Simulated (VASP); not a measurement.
Level of theory: PBE GGA, VASP's PBE PAW potentials (set 64) (plane waves; VASP 6.6.1).

VASP ran on this input.

POSCAR:
```
AlN(100) slab
1
    5.0117898928     0.0000000000     0.0000000000
    0.0000000000     3.1302263550     0.0000000000
    0.0000000000     0.0000000000    31.3626879902
Al N
12 12
Direct
  0.0242024984   0.0000000000   0.7226239807
  0.4917944527   0.5000000000   0.7048527069
  0.0016163123   0.5000000000   0.6431276963
  0.4973543024   0.0000000000   0.6160403571
  0.0009436314   0.0000000000   0.5574346608
  0.5003027468   0.5000000000   0.5291221981
  0.0003027468   0.5000000000   0.4708778019
  0.5009436314   0.0000000000   0.4425653392
  0.9973543024   0.0000000000   0.3839596429
  0.5016163123   0.5000000000   0.3568723037
  0.9917944527   0.5000000000   0.2951472931
  0.5242024984   0.0000000000   0.2773760193
  0.3755971091   0.0000000000   0.7296392752
  0.8738787670   0.5000000000   0.7023808654
  0.3811330975   0.5000000000   0.6443875805
  0.8805714778   0.0000000000   0.6153705147
  0.3821957091   0.0000000000   0.5578762838
  0.8824098955   0.5000000000   0.5287062045
  0.3824098955   0.5000000000   0.4712937955
  0.8821957091   0.0000000000   0.4421237162
  0.3805714778   0.0000000000   0.3846294853
  0.8811330975   0.5000000000   0.3556124195
  0.3738787670   0.5000000000   0.2976191346
  0.8755971091   0.0000000000   0.2703607248
```

**INCAR**
```
SYSTEM = AlN(100) slab
PREC = Normal
ENCUT = 450
EDIFF = 1E-6
NELM = 100
ALGO = Normal
LREAL = Auto
LASPH = .TRUE.
ISMEAR = 0
SIGMA = 0.05
GGA = PE
LWAVE = .FALSE.
LCHARG = .FALSE.
NELMIN = 4
LDIPOL = .TRUE.
IDIPOL = 3
DIPOL = 0.5 0.5 0.5
LVHAR = .TRUE.
LORBIT = 11
```

File KPOINTS:
```
Automatic mesh
0
Gamma
4 6 1
0 0 0
```

POTCAR, in this order: Al N (PBE.64 set). Program: vasp_std. Read from the step before: WAVECAR.

The run wrote:

**OUTCAR**
```
 ion  position               nearest neighbor table
   1  0.024  0.000  0.723-  13 1.77  14 1.85  14 1.85   2 2.87   2 2.87   3 2.95   3 2.95   2 3.14
                             2 3.14
   2  0.492  0.500  0.705-  13 1.84  13 1.84  14 1.92  15 1.98   1 2.87   1 2.87   3 3.13   1 3.14
                             1 3.14   4 3.20   4 3.20   3 3.21
   3  0.002  0.500  0.643-  16 1.89  16 1.89  15 1.90  14 1.97   1 2.95   1 2.95   4 3.06   4 3.06
                             4 3.09   4 3.09   5 3.11   5 3.11   2 3.13   2 3.21
   4  0.497  0.000  0.616-  15 1.89  15 1.89  17 1.91  16 1.92   3 3.06   3 3.06   3 3.09   3 3.09
                             5 3.09   5 3.12   6 3.14   6 3.14   2 3.20   2 3.20
   5  0.001  0.000  0.557-  18 1.90  18 1.90  17 1.91  16 1.91   6 3.08   6 3.08   6 3.09   6 3.09
                             4 3.09   3 3.11   3 3.11   4 3.12   7 3.13   7 3.13
   6  0.500  0.500  0.529-  17 1.90  17 1.90  19 1.91  18 1.92   5 3.08   5 3.08   5 3.09   5 3.09
                             7 3.10   7 3.10   8 3.13   8 3.13   4 3.14   4 3.14
   7  0.000  0.500  0.471-  20 1.90  20 1.90  18 1.91  19 1.92   8 3.08   8 3.08   8 3.09   8 3.09
                             6 3.10   6 3.10   5 3.13   5 3.13   9 3.14   9 3.14
   8  0.501  0.000  0.443-  19 1.90  19 1.90  20 1.91  21 1.91   7 3.08   7 3.08   7 3.09   7 3.09
                             9 3.09  10 3.11  10 3.11   9 3.12   6 3.13   6 3.13
   9  0.997  0.000  0.384-  22 1.89  22 1.89  20 1.91  21 1.92  10 3.06  10 3.06  10 3.09  10 3.09
                             8 3.09   8 3.12   7 3.14   7 3.14  11 3.20  11 3.20
  10  0.502  0.500  0.357-  21 1.89  21 1.89  22 1.90  23 1.97  12 2.95  12 2.95   9 3.06   9 3.06
                             9 3.09   9 3.09   8 3.11   8 3.11  11 3.13  11 3.21
  11  0.992  0.500  0.295-  24 1.84  24 1.84  23 1.92  22 1.98  12 2.87  12 2.87  10 3.13  12 3.14
                            12 3.14   9 3.20   9 3.20  10 3.21
  12  0.524  0.000  0.277-  24 1.77  23 1.85  23 1.85  11 2.87  11 2.87  10 2.95  10 2.95  11 3.14
                            11 3.14
...
```

File OSZICAR:
```
       N       E                     dE             d eps       ncg     rms          rms(c)
DAV:   1    -0.174531220549E+03   -0.17453E+03   -0.22408E-05  1621   0.262E-02    0.541E-03
DAV:   2    -0.174531219440E+03    0.11091E-05   -0.52484E-06  1662   0.125E-02    0.328E-03
DAV:   3    -0.174531219063E+03    0.37624E-06   -0.23939E-06  1320   0.774E-03    0.175E-03
DAV:   4    -0.174531219048E+03    0.14850E-07   -0.59515E-07  1000   0.402E-03
   1 F= -.17453122E+03 E0= -.17453122E+03  d E =-.787139E-14
```

File OUTCAR:
```
------------------------ aborting loop because EDIFF is reached ----------------------------------------
  FORCE on cell =-STRESS in cart. coord.  units (eV):
  Direction    XX          YY          ZZ          XY          YZ          ZX
  --------------------------------------------------------------------------------------
  Total        0.7927650      3.0402411     -2.7015100      0.0000000      0.0000000      0.0000000
  in kB        2.5815063      9.9000351     -8.7970141      0.0000000      0.0000000      0.0000000
  external PRESSURE =       1.2281757 kB  Pullay stress =       0.0000000 kB
  volume of cell :      492.02
      direct lattice vectors                 reciprocal lattice vectors
     5.011789893  0.000000000  0.000000000     0.199529514  0.000000000  0.000000000
     0.000000000  3.130226355  0.000000000     0.000000000  0.319465715  0.000000000
     0.000000000  0.000000000 31.362687990     0.000000000  0.000000000  0.031885022
 POSITION                                       TOTAL-FORCE (eV/Angst)
 -----------------------------------------------------------------------------------
      0.12130      0.00000     22.66343        -0.001876      0.000000     -0.014440
      2.46477      1.56511     22.10608         0.001144      0.000000     -0.012557
      0.00810      1.56511     20.17021         0.014585      0.000000     -0.002143
      2.49264      0.00000     19.32068         0.000979      0.000000     -0.001142
      0.00473      0.00000     17.48265        -0.013597      0.000000      0.020406
      2.50741      1.56511     16.59469        -0.004266      0.000000     -0.028708
      0.00152      1.56511     14.76799        -0.004266      0.000000      0.028708
      2.51062      0.00000     13.88004        -0.013597      0.000000     -0.020406
      4.99853      0.00000     12.04201         0.000979      0.000000      0.001142
      2.51400      1.56511     11.19247         0.014585      0.000000      0.002143
      4.97067      1.56511      9.25661         0.001144      0.000000      0.012557
      2.62719      0.00000      8.69926        -0.001876      0.000000      0.014440
      1.88241      0.00000     22.88345         0.004099      0.000000     -0.028611
      4.37970      1.56511     22.02855        -0.004309      0.000000     -0.026306
      1.91016      1.56511     20.20973         0.001434      0.000000     -0.019084
      4.41324      0.00000     19.29967         0.002623      0.000000      0.003507
      1.91548      0.00000     17.49650         0.007501      0.000000     -0.012955
      4.42245      1.56511     16.58165        -0.008317      0.000000      0.028540
      1.91656      1.56511     14.78104        -0.008317      0.000000     -0.028540
      4.42138      0.00000     13.86619         0.007501      0.000000      0.012955
      1.90734      0.00000     12.06301         0.002623      0.000000     -0.003507
      4.41605      1.56511     11.15296         0.001434      0.000000      0.019084
      1.87380      1.56511      9.33414        -0.004309      0.000000      0.026306
      4.38831      0.00000      8.47924         0.004099      0.000000      0.028611
 -----------------------------------------------------------------------------------
    total drift:                               -0.004242      0.000000      0.000017
  FREE ENERGIE OF THE ION-ELECTRON SYSTEM (eV)
  ---------------------------------------------------
  free  energy   TOTEN  =      -174.5312190485 eV

  energy  without entropy=     -174.5312190485  energy(sigma->0) =     -174.53121905

 total charge

# of ion       s       p       d       tot
------------------------------------------
    1        0.400   0.438   0.000   0.838
    2        0.369   0.439   0.000   0.808
    3        0.366   0.429   0.000   0.795
    4        0.367   0.432   0.000   0.799
    5        0.365   0.430   0.000   0.795
    6        0.366   0.430   0.000   0.796
    7        0.366   0.430   0.000   0.796
    8        0.365   0.430   0.000   0.795
    9        0.367   0.432   0.000   0.799
   10        0.366   0.429   0.000   0.795
   11        0.369   0.439   0.000   0.808
   12        0.400   0.438   0.000   0.838
   13        1.241   2.564   0.000   3.805
   14        1.234   2.609   0.000   3.843
   15        1.229   2.601   0.000   3.829
   16        1.228   2.611   0.000   3.839
   17        1.227   2.611   0.000   3.838
   18        1.227   2.611   0.000   3.838
   19        1.227   2.611   0.000   3.838
   20        1.227   2.611   0.000   3.838
   21        1.228   2.611   0.000   3.839
   22        1.229   2.601   0.000   3.829
   23        1.234   2.609   0.000   3.843
   24        1.241   2.564   0.000   3.805
--------------------------------------------------
tot         19.240  36.409   0.000  55.649
```
(Selected blocks of OUTCAR.)

At this cut-off the stress carries a Pulay error, which pulls relaxed volumes low.

The cell is a thin slab with vacuum, built from AlN (wurtzite): (100) face.
